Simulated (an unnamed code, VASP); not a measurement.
# AlGa7As8: VASP beside the unnamed code

One calculation is typed for both programs; each brings its own data sets. How far apart do they land? The cell is taken from a series of runs on this material, whose earlier steps may have relaxed, scaled, displaced or heated it; both programs get it as it stands.

Method: plane waves, with VASP 6.6.1 beside it; r2SCAN, in the unnamed code.

**1. Starting point**

The structure is cubic, space group F-43m (No. 216). The conventional cell has a = 11.308 Å, b = 11.308 Å, c = 11.308 Å, α = 90.00°, β = 90.00°, γ = 90.00°. Nearest to As lie 4 Ga at 2.45 Å. As has 1 Al at 2.45 Å and 3 Ga at 2.45 Å nearest. Ga has 4 As at 2.45 Å nearest. Nearest to Ga lie 4 As at 2.45 Å. Nearest to Al lie 4 As at 2.45 Å. Farther neighbours are not listed.

**2. VASP: relaxation of cell and atoms, r2SCAN**

The relaxed volume is the usual yardstick between codes: in a stiff, nearly cubic crystal its relative difference is about their pressure difference at one cell divided by the bulk modulus.

Lines of VASP's logs that name or quote its potential files are left out.

INCAR

```
SYSTEM = AlGa7As8
PREC = Accurate
ENCUT = 550
EDIFF = 1E-07
NELM = 120
ISMEAR = -1
SIGMA = 0.02
LREAL = .FALSE.
ALGO = Normal
METAGGA = R2SCAN
LASPH = .TRUE.
NBANDS = 83
LORBIT = 11
LWAVE = .FALSE.
LCHARG = .FALSE.
ISIF = 3
IBRION = 2
NSW = 80
EDIFFG = -0.005
GGA_COMPAT = .FALSE.
NELMIN = 4
EFERMI = MIDGAP
LMIXTAU = .TRUE.
KPAR = 4
```

POSCAR

```
AlGa7As8
1.0
    0.0000000000      5.6538750000      5.6538750000
    5.6538750000      0.0000000000      5.6538750000
    5.6538750000      5.6538750000      0.0000000000
As Ga Al
8 7 1
Direct
    0.3750000000      0.3750000000      0.3750000000
    0.3750000000      0.3750000000      0.8750000000
    0.3750000000      0.8750000000      0.3750000000
    0.3750000000      0.8750000000      0.8750000000
    0.8750000000      0.3750000000      0.3750000000
    0.8750000000      0.3750000000      0.8750000000
    0.8750000000      0.8750000000      0.3750000000
    0.8750000000      0.8750000000      0.8750000000
    0.0000000000      0.0000000000      0.5000000000
    0.0000000000      0.5000000000      0.0000000000
    0.0000000000      0.5000000000      0.5000000000
    0.5000000000      0.0000000000      0.0000000000
    0.5000000000      0.0000000000      0.5000000000
    0.5000000000      0.5000000000      0.0000000000
    0.5000000000      0.5000000000      0.5000000000
    0.0000000000      0.0000000000      0.0000000000
```

KPOINTS

```
Automatic mesh
0
Gamma
4 4 4
0 0 0
```

The projector-augmented-wave data sets are As, Ga_d and Al (PBE family, release 64).

Command:

```sh
$ mpirun -np 4 vasp_std
```

Numbers of over 12 decimals in the logs are rounded to 6 here.

Output:

```text
[banner, memory and clock lines left out]
running    4 mpi-ranks, on    1 nodes
 distrk:  each k-point on    1 cores,    4 groups
 distr:  one band on    1 cores,    1 groups

 POSCAR found type information on POSCAR AsGaAl
 POSCAR found :  3 types and      16 ions
|                                                                             |
|               ----> ADVICE to this user running VASP <----                  |
|                                                                             |
|     You enforced a specific xc type in the INCAR file but a different       |
|     [... a line on the potential file left out ...]
|     I HOPE YOU KNOW WHAT YOU ARE DOING!                                     |
|                                                                             |

 LDA part: xc-table for (None), standard interpolation
 POSCAR, INCAR and KPOINTS ok, starting setup
 FFT: planning ... GRIDC
 FFT: planning ... GRID_SOFT
 FFT: planning ... GRID
 WAVECAR not read
 entering main loop
       N       E                     dE             d eps       ncg     rms          rms(c)
DAV:   1     0.128438059783E+04    0.12844E+04   -0.60126E+04  1464   0.233E+03
DAV:   2     0.887802689650E+02   -0.11956E+04   -0.11466E+04  1384   0.689E+02
DAV:   3    -0.202086885847E+03   -0.29087E+03   -0.27720E+03  1656   0.214E+02
DAV:   4    -0.226413950477E+03   -0.24327E+02   -0.23993E+02  1535   0.608E+01
DAV:   5    -0.227802443738E+03   -0.13885E+01   -0.13836E+01  1898   0.156E+01    0.960E+00
DAV:   6    -0.218655883150E+03    0.91466E+01   -0.50688E+00  1855   0.191E+01    0.547E+00
DAV:   7    -0.208094127167E+03    0.10562E+02   -0.24760E+00  1466   0.711E+00    0.259E+00
DAV:   8    -0.211863182908E+03   -0.37691E+01   -0.32615E+00  1448   0.660E+00    0.969E-01
DAV:   9    -0.211759833571E+03    0.10335E+00   -0.36130E-01  1535   0.327E+00    0.827E-01
DAV:  10    -0.211815226399E+03   -0.55393E-01   -0.89742E-02  1469   0.209E+00    0.463E-01
DAV:  11    -0.211961100106E+03   -0.14587E+00   -0.30254E-01  1403   0.260E+00    0.161E-01
DAV:  12    -0.212035821512E+03   -0.74721E-01   -0.45061E-02  1576   0.114E+00    0.190E-01
DAV:  13    -0.212035671822E+03    0.14969E-03   -0.29814E-03  1639   0.243E-01    0.192E-01
DAV:  14    -0.212035164220E+03    0.50760E-03   -0.30213E-03  1488   0.364E-01    0.837E-02
[...]
DAV:  26    -0.212036902069E+03   -0.44643E-05   -0.22480E-06  1560   0.880E-03    0.375E-03
DAV:  27    -0.212036901587E+03    0.48213E-06   -0.35053E-07  1117   0.496E-03    0.409E-03
DAV:  28    -0.212036902522E+03   -0.93510E-06   -0.52269E-07  1298   0.127E-02    0.375E-03
DAV:  29    -0.212036902325E+03    0.19689E-06   -0.13665E-07   847   0.379E-03    0.357E-03
DAV:  30    -0.212036902008E+03    0.31740E-06   -0.59004E-08   865   0.496E-03    0.241E-03
DAV:  31    -0.212036901451E+03    0.55698E-06   -0.19265E-07  1076   0.117E-02    0.959E-04
DAV:  32    -0.212036901311E+03    0.14014E-06   -0.10072E-07   915   0.274E-03    0.620E-04
DAV:  33    -0.212036901330E+03   -0.19762E-07   -0.19520E-08   766   0.361E-03
   1 F= -.21203690E+03 E0= -.21203690E+03  d E =-.212037E+03
[...]
2 F= -.21204138E+03 E0= -.21204138E+03  d E =-.448260E-02
[...]
3 F= -.21204314E+03 E0= -.21204314E+03  d E =-.624049E-02
[...]
4 F= -.21204313E+03 E0= -.21204313E+03  d E =-.622897E-02
[...]
5 F= -.21204314E+03 E0= -.21204314E+03  d E =-.624122E-02
[...]
6 F= -.21204329E+03 E0= -.21204329E+03  d E =-.151008E-03
 trial-energy change:   -0.000151  1 .order   -0.000151   -0.000209   -0.000093
 step:   1.6806(harm=  1.6806)  dis= 0.00147  next Energy=  -212.043331 (dE=-0.189E-03)
 bond charge predicted
       N       E                     dE             d eps       ncg     rms          rms(c)
DAV:   1    -0.212043283417E+03    0.10183E-04   -0.11141E-02  1517   0.376E-01    0.183E-02
DAV:   2    -0.212043329642E+03   -0.46226E-04   -0.39454E-04  1752   0.977E-02    0.948E-03
DAV:   3    -0.212043332552E+03   -0.29098E-05   -0.30172E-05  1861   0.251E-02    0.644E-03
DAV:   4    -0.212043332814E+03   -0.26175E-06   -0.24071E-06  1762   0.210E-02    0.325E-03
DAV:   5    -0.212043333108E+03   -0.29357E-06   -0.36857E-06  1482   0.101E-02    0.105E-03
DAV:   6    -0.212043333887E+03   -0.77911E-06   -0.13170E-06  1482   0.959E-03    0.539E-04
DAV:   7    -0.212043333592E+03    0.29431E-06   -0.20779E-07  1133   0.385E-03    0.328E-04
DAV:   8    -0.212043333275E+03    0.31708E-06   -0.11211E-07   916   0.241E-03    0.178E-04
DAV:   9    -0.212043333251E+03    0.24611E-07   -0.39409E-08   785   0.152E-03
   7 F= -.21204333E+03 E0= -.21204333E+03  d E =-.190702E-03
 curvature:  -0.83 expect dE=-0.897E-05 dE for cont linesearch -0.135E-08
 trial: gam= 0.02578 g(F)=  0.174E-05 g(S)=  0.904E-05 ort = 0.600E-06 (trialstep = 0.108E+01)
 search vector abs. value=  0.110E-04
 reached required accuracy - stopping structural energy minimisation
```

Hardware: 4 MPI ranks of Intel Xeon 6975P-C (Granite Rapids), shared host.

Parts of OUTCAR (step 2):

```text
ion  position               nearest neighbor table
   1  0.375  0.375  0.375-  14 2.45  15 2.45  11 2.45  13 2.45
   2  0.375  0.375  0.875-  14 2.45  15 2.45  10 2.45  12 2.45
   3  0.375  0.875  0.375-  12 2.45  13 2.45   9 2.45  15 2.45
   4  0.375  0.875  0.875-  12 2.45  13 2.45  14 2.45  16 2.45
   5  0.875  0.375  0.375-  10 2.45  11 2.45   9 2.45  15 2.45
   6  0.875  0.375  0.875-  10 2.45  11 2.45  14 2.45  16 2.45
   7  0.875  0.875  0.375-   9 2.45  16 2.45  13 2.45  11 2.45
   8  0.875  0.875  0.875-   9 2.45  16 2.45  12 2.45  10 2.45
   9  0.000  0.000  0.500-   7 2.45   8 2.45   3 2.45   5 2.45
  10  0.000  0.500  0.000-   5 2.45   6 2.45   2 2.45   8 2.45
  11  0.000  0.500  0.500-   5 2.45   6 2.45   1 2.45   7 2.45
  12  0.500  0.000  0.000-   3 2.45   4 2.45   2 2.45   8 2.45
  13  0.500  0.000  0.500-   3 2.45   4 2.45   1 2.45   7 2.45
  14  0.500  0.500  0.000-   1 2.45   2 2.45   4 2.45   6 2.45
  15  0.500  0.500  0.500-   1 2.45   2 2.45   3 2.45   5 2.45
  16  0.000  0.000  0.000-   7 2.45   8 2.45   4 2.45   6 2.45

  LATTYP: Found a face centered cubic cell.
 ALAT       =    11.3077500000

 Subroutine GETGRP returns: Found 24 space group operations
 (whereof 24 operations were pure point group operations)

The static configuration has the point symmetry T_d .

 Found      8 irreducible k-points:

   k-points           NKPTS =      8   k-points in BZ     NKDIM =      8   number of bands    NBANDS=     83

   dimension x,y,z NGX =    64 NGY =   64 NGZ =   64
   dimension x,y,z NGXF=   128 NGYF=  128 NGZF=  128

   ENCUT  =  550.0 eV  40.42 Ry    6.36 a.u.  15.29 15.29 15.29*2*pi/ulx,y,z

   NELECT =     134.0000    total number of electrons

 k-points in reciprocal lattice and weights: Automatic mesh
   0.00000000  0.00000000  0.00000000       0.016
   0.25000000  0.00000000  0.00000000       0.125
   0.50000000  0.00000000  0.00000000       0.062
   0.25000000  0.25000000  0.00000000       0.094
   0.50000000  0.25000000  0.00000000       0.375
  -0.25000000  0.25000000  0.00000000       0.188
   0.50000000  0.50000000  0.00000000       0.047
  -0.25000000  0.50000000  0.25000000       0.094

 average (electrostatic) potential at core
       1 -54.9258       2 -54.9258       3 -54.9258       4 -54.8312       5 -54.9258
       6 -54.8312       7 -54.8312       8 -54.8312       9 -71.2740      10 -71.2740
      11 -71.2740      12 -71.2740      13 -71.2740      14 -71.2740      15 -71.2613
      16 -79.6166

 E-fermi :   4.1268

 k-point     1 :       0.0000    0.0000    0.0000
  band No.  band energies     occupation
    ...
     63       2.4944      2.00000
     64       2.4944      2.00000
     65       3.5978      2.00000
     66       3.5978      2.00000
     67       3.5978      2.00000
     68       4.6557      0.00000
     69       4.9652      0.00000
     70       4.9652      0.00000
     71       4.9652      0.00000
     72       5.3113      0.00000
    ...

 k-point     2 :       0.2500    0.0000    0.0000
  band No.  band energies     occupation
    ...
     63       2.1822      2.00000
     64       2.5925      2.00000
     65       2.5925      2.00000
     66       3.3717      2.00000
     67       3.3717      2.00000
     68       5.1670      0.00000
     69       5.5897      0.00000
     70       5.5897      0.00000
     71       5.6064      0.00000
     72       5.7329      0.00000
    ...

 k-point     3 :       0.5000    0.0000    0.0000
  band No.  band energies     occupation
    ...
     63       1.5844      2.00000
     64       2.8953      2.00000
     65       2.8953      2.00000
     66       2.9733      2.00000
     67       2.9733      2.00000
     68       5.4543      0.00000
     69       5.5843      0.00000
     70       6.0373      0.00000
     71       6.0373      0.00000
     72       6.1669      0.00000
    ...

  Total        0.0316206      0.0316206      0.0316206      0.0000000     -0.0000000      0.0000000
  in kB        0.1389626      0.1389626      0.1389626      0.0000000     -0.0000000      0.0000000
  external PRESSURE =       0.1389626 kB  Pullay stress =       0.0000000 kB

  energy-cutoff  :      550.00
  volume of cell :      364.57
      direct lattice vectors                 reciprocal lattice vectors
     0.000000000  5.670014606  5.670014606    -0.088183194  0.088183194  0.088183194
     5.670014606  0.000000000  5.670014606     0.088183194 -0.088183194  0.088183194
     5.670014606  5.670014606  0.000000000     0.088183194  0.088183194 -0.088183194

 POSITION                                       TOTAL-FORCE (eV/Angst)
 -----------------------------------------------------------------------------------
      4.25257      4.25257      4.25257        -0.001037     -0.001037     -0.001037
      7.08746      7.08746      4.25257         0.001037      0.001037     -0.001037
      7.08746      4.25257      7.08746         0.001037     -0.001037      0.001037
      9.92453      7.08552      7.08552        -0.000646      0.000646      0.000646
      4.25257      7.08746      7.08746        -0.001037      0.001037      0.001037
      7.08552      9.92453      7.08552         0.000646     -0.000646      0.000646
      7.08552      7.08552      9.92453         0.000646      0.000646     -0.000646
      9.92453      9.92453      9.92453        -0.000646     -0.000646     -0.000646
      8.50502      8.50502     11.33765        -0.000000      0.000000     -0.001741
      8.50502     11.33765      8.50502        -0.000000     -0.001741     -0.000000
      5.67240      8.50502      8.50502         0.001741      0.000000     -0.000000
     11.33765      8.50502      8.50502        -0.001741      0.000000     -0.000000
      8.50502      5.67240      8.50502        -0.000000      0.001741     -0.000000
      8.50502      8.50502      5.67240        -0.000000      0.000000      0.001741
      5.67001      5.67001      5.67001        -0.000000      0.000000     -0.000000
      0.00000      0.00000      0.00000        -0.000000      0.000000     -0.000000
 -----------------------------------------------------------------------------------
    total drift:                                0.000002      0.000002      0.000002

  FREE ENERGIE OF THE ION-ELECTRON SYSTEM (eV)
  ---------------------------------------------------
  free  energy   TOTEN  =      -212.0433332507 eV

  energy  without entropy=     -212.0433332507  energy(sigma->0) =     -212.04333325

 reached required accuracy - stopping structural energy minimisation

 total charge
# of ion       s       p       d       tot
------------------------------------------
    1        1.204   1.633   0.032   2.868
    2        1.204   1.633   0.032   2.868
    3        1.204   1.633   0.032   2.868
    4        1.199   1.660   0.030   2.889
    5        1.204   1.633   0.032   2.868
    6        1.199   1.660   0.030   2.889
    7        1.199   1.660   0.030   2.889
    8        1.199   1.660   0.030   2.889
    9        0.846   0.785   9.998  11.628
   10        0.846   0.785   9.998  11.628
   11        0.846   0.785   9.998  11.628
   12        0.846   0.785   9.998  11.628
   13        0.846   0.785   9.998  11.628
   14        0.846   0.785   9.998  11.628
   15        0.847   0.787   9.998  11.632
   16        0.403   0.383   0.000   0.785
--------------------------------------------------
tot         15.938  19.050  70.230 105.219

[... 3 further parts left out ...]
```

The run keeps the 24 symmetry operations of its start, so it cannot find a distortion of lower symmetry.

(Continued in part 2 of 2.)

[Lines on the potential files, build, host, timing and source positions are cut from VASP's logs without a mark.]

[Logs are printed without paths, hosts, clocks, repeated set-up lines and the standing remarks that a program may print on its own settings, such as how far it seeks lower states.]

[Hosts, paths, dates, database ids (printed as entryN), source tags and the programs' standing remarks are cut or masked in the printed files.]

[VASP runs that did not converge can be left out without a line of their own.]
